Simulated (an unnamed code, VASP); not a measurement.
# PbO: VASP beside the unnamed code, part 3 of 3

One calculation is typed for both programs; each brings its own data sets and cutoff. How far apart do they land? The cell is generated by rule, not measured, and may not be a known phase. The cell is taken from a series of runs on this material, whose earlier steps may have relaxed or scaled it; both programs get it as it stands.

VASP 6.6.1 and the unnamed code.

So far: The structure; VASP: relaxation of cell and atoms, PBEsol; the unnamed code: relaxation of cell and atoms, PBEsol; Side by side; Comparison.

### 8. VASP: relaxation of cell and atoms, PBEsol

Level of this step: PBEsol; plane waves and PAW (Pb_d, O); invented cell (VASP).

The relaxed volume is the usual yardstick between codes: its relative difference is about their pressure difference at one cell divided by the bulk modulus. The cell compared in this pair holds 88.07 Å³, against 81.60 Å³ for the pair before.

Input file INCAR:

```
SYSTEM = PbO
PREC = Accurate
ENCUT = 600
EDIFF = 1E-07
NELM = 120
ISMEAR = 0
SIGMA = 0.01
LREAL = .FALSE.
ALGO = Normal
GGA = PS
NBANDS = 26
LORBIT = 11
LWAVE = .FALSE.
LCHARG = .FALSE.
ISIF = 3
IBRION = 2
NSW = 80
EDIFFG = -0.005
LASPH = .TRUE.
GGA_COMPAT = .FALSE.
NELMIN = 4
EFERMI = MIDGAP
KPAR = 2
```

Input file POSCAR:

```
PbO
1.0
    3.9984380000      0.0000000000      0.0000000000
   -1.9992190000      3.4627490000      0.0000000000
    0.0000000000      0.0000000000      6.3610600000
Pb O
2 2
Direct
    0.3333332852      0.6666665704      0.2232594882
    0.6666667148      0.3333334296      0.7767403546
    0.6666667148      0.3333334296      0.1303235624
    0.3333332852      0.6666665704      0.8696762804
```

Input file KPOINTS:

```
Automatic mesh
0
Gamma
9 9 4
0 0 0
```

PAW data sets: Pb_d and O (PBE family, release 64).

Run with:

```console
> mpirun -np 2 vasp_std
```

Numbers of over 12 decimals in the logs are rounded to 6 here.

Log:

```text
[... set-up lines as in an earlier step ...]
 entering main loop
       N       E                     dE             d eps       ncg     rms          rms(c)
DAV:   1     0.492537886635E+03    0.49254E+03   -0.21885E+04  2236   0.196E+03
DAV:   2     0.457568437121E+02   -0.44678E+03   -0.43409E+03  2268   0.486E+02
DAV:   3    -0.234899946868E+02   -0.69247E+02   -0.67691E+02  2934   0.204E+02
DAV:   4    -0.268592541323E+02   -0.33693E+01   -0.33551E+01  2610   0.467E+01
[...]
DAV:  15    -0.225766081510E+02    0.22016E-06   -0.14977E-06  2830   0.140E-02    0.105E-03
DAV:  16    -0.225766082625E+02   -0.11144E-06   -0.10192E-07  1796   0.282E-03    0.259E-04
DAV:  17    -0.225766082977E+02   -0.35197E-07   -0.23198E-08  1192   0.141E-03
   1 F= -.22576608E+02 E0= -.22576608E+02  d E =-.225766E+02
[... from here on, the cycles between the ionic steps are left out ...]
   2 F= -.22576661E+02 E0= -.22576661E+02  d E =-.526214E-04
   3 F= -.22576678E+02 E0= -.22576678E+02  d E =-.699161E-04
   7 F= -.22576819E+02 E0= -.22576819E+02  d E =-.769304E-04
   8 F= -.22576821E+02 E0= -.22576821E+02  d E =-.792241E-04
   9 F= -.22576838E+02 E0= -.22576838E+02  d E =-.175237E-04
  10 F= -.22576842E+02 E0= -.22576842E+02  d E =-.212823E-04
  11 F= -.22576850E+02 E0= -.22576850E+02  d E =-.768935E-05
  12 F= -.22576869E+02 E0= -.22576869E+02  d E =-.269077E-04
  13 F= -.22576890E+02 E0= -.22576890E+02  d E =-.478237E-04
  14 F= -.22576862E+02 E0= -.22576862E+02  d E =-.195679E-04
  15 F= -.22576892E+02 E0= -.22576892E+02  d E =-.493105E-04
  16 F= -.22576892E+02 E0= -.22576892E+02  d E =-.495493E-04
  17 F= -.22576897E+02 E0= -.22576897E+02  d E =-.549500E-05
 trial-energy change:   -0.000005  1 .order   -0.000006   -0.000008   -0.000003
 step:   0.8607(harm=  0.8607)  dis= 0.00015  next Energy=   -22.576899 (dE=-0.694E-05)
 reached required accuracy - stopping structural energy minimisation
```

Parts of OUTCAR (step 8):

```text
  Total       -0.0079035     -0.0079035      0.0085764      0.0000000      0.0000000     -0.0000000
  in kB       -0.1446915     -0.1446915      0.1570109      0.0000000      0.0000000     -0.0000000
  external PRESSURE =      -0.0441240 kB  Pullay stress =       0.0000000 kB

 POSITION                                       TOTAL-FORCE (eV/Angst)
 -----------------------------------------------------------------------------------
      0.00000      2.30785      1.42285        -0.000000      0.000000      0.001291
      1.99866      1.15392      4.90157        -0.000000     -0.000000     -0.001291
      1.99866      1.15392      0.82946         0.000000     -0.000000      0.002925
      0.00000      2.30785      5.49496        -0.000000      0.000000     -0.002925
 -----------------------------------------------------------------------------------
    total drift:                               -0.000000     -0.000000      0.001985

  FREE ENERGIE OF THE ION-ELECTRON SYSTEM (eV)
  ---------------------------------------------------
  free  energy   TOTEN  =       -22.5768972547 eV

  energy  without entropy=      -22.5768972547  energy(sigma->0) =      -22.57689725

[... 1 part as in an earlier step ...]

[... 3 further parts left out ...]
[key lines of the parts left out:]
E-fermi :   4.5959
```

### 9. The unnamed code: relaxation of cell and atoms, PBEsol

The same cell, functional and mesh now go to the unnamed code, which takes its cutoff from its data sets.

The cell is taken from a series of runs on this material, whose earlier steps may have relaxed or scaled it; both programs get it as it stands.

Input file input.yaml:

```yaml
crystal:
  lattice:
    - [3.998437815, 0.0, 0.0]
    - [-1.9992189075, 3.4627487232, 0.0]
    - [0.0, 0.0, 6.3610595337]
  atoms:
    - { symbol: Pb, position: [0.3333333333, 0.6666666667, 0.2232595197] }
    - { symbol: Pb, position: [0.6666666667, 0.3333333333, 0.7767404803] }
    - { symbol: O, position: [0.6666666667, 0.3333333333, 0.1303236082] }
    - { symbol: O, position: [0.3333333333, 0.6666666667, 0.8696763918] }
kpoints:
  mp_grid: { grid: [9, 9, 4] }
hamiltonian:
  xc: pbesol
scf:
  occupations: { method: fixed }
output:
  forces: true
  stress: true
  eigenvalues: true
relax:
  adjacent_minimum: "off"
  f_tol: 0.001
  max_steps: 60
  cell: { stress_tol: 0.01 }
```

Run with:

```console
> dft run input.yaml --threads 4 --pin off --max-ram 7168MiB --backend cpu --events-out ev --progress --plain --runs-dir out
```

Log:

```text
[...]
Crystal: 4 atoms, lattice volume = 88.073 Å³
Basis set: ecut = 420 eV, 1725 PW (Γ), exchange–correlation on 54×54×90 points (8 copies of the dense FFT grid, shifted against one another)
Bands: 24, of which v1, the nominal top of the filled ones, is band 20 counted from 1 (19 counted from 0)
Symmetry: 12 space group operations
[...]
k-points: 43 of 324
[...]
cell:  # Å, volume = 88.1592 Å³
    - [3.997998, 0, 5.607014311029274e-19]
    - [-1.998999, 3.462367, -2.803507155514629e-19]
    - [8.920121679817434e-19, 0, 6.368718]
  atoms:
    - { symbol: Pb, position: [0.333333, 0.666667, 0.223027] }
    - { symbol: Pb, position: [0.666667, 0.333333, 0.776973] }
    - { symbol: O, position: [0.666667, 0.333333, 0.130143] }
    - { symbol: O, position: [0.333333, 0.666667, 0.869857] }
[key lines of the parts left out:]
SCF converged after 6 iterations
Free energy (F): -24630.603073 eV
Fermi energy:    6.923932 eV
P = ⅓ Tr σ = 0.0030 GPa (0.030 kbar)
```

Wall time 24 s (4 threads of Arm Neoverse N1, overloaded host).

### 10. Comparison

Compared:

| quantity | unnamed code | VASP | difference |
| --- | --- | --- | --- |
| volume (Å³) | 88.16 | 87.52 | +0.74 % |
| edge a after relaxation, in the typed setting (Å) | 3.998 | 3.997 | +0.02 % |
| edge c after relaxation, in the typed setting (Å) | 6.369 | 6.324 | +0.70 % |

### 11. Results

* difference in volume (relaxation of cell and atoms, PBEsol): 0.081 %
* difference in volume (relaxation of cell and atoms, PBEsol): 0.054 %
* difference in volume (relaxation of cell and atoms, PBEsol): 0.74 %

What this shows: The difference in volume is 0.74 % (relaxation of cell and atoms, PBEsol), within the 1.2 % picked in this series as the mark of a large difference, as far as the stopping tolerances let one tell. 2 further runs on this material are not shown. How closely two codes agree says nothing of how well the functional describes the real material.

[Lines on the potential files, build, host, timing and source positions are cut from VASP's logs without a mark.]

[Logs are printed without paths, hosts, clocks, repeated set-up lines and the standing remarks that a program may print on its own settings, such as how far it seeks lower states.]

[Hosts, paths, dates, database ids (printed as entryN), source tags and the programs' standing remarks are cut or masked in the printed files.]
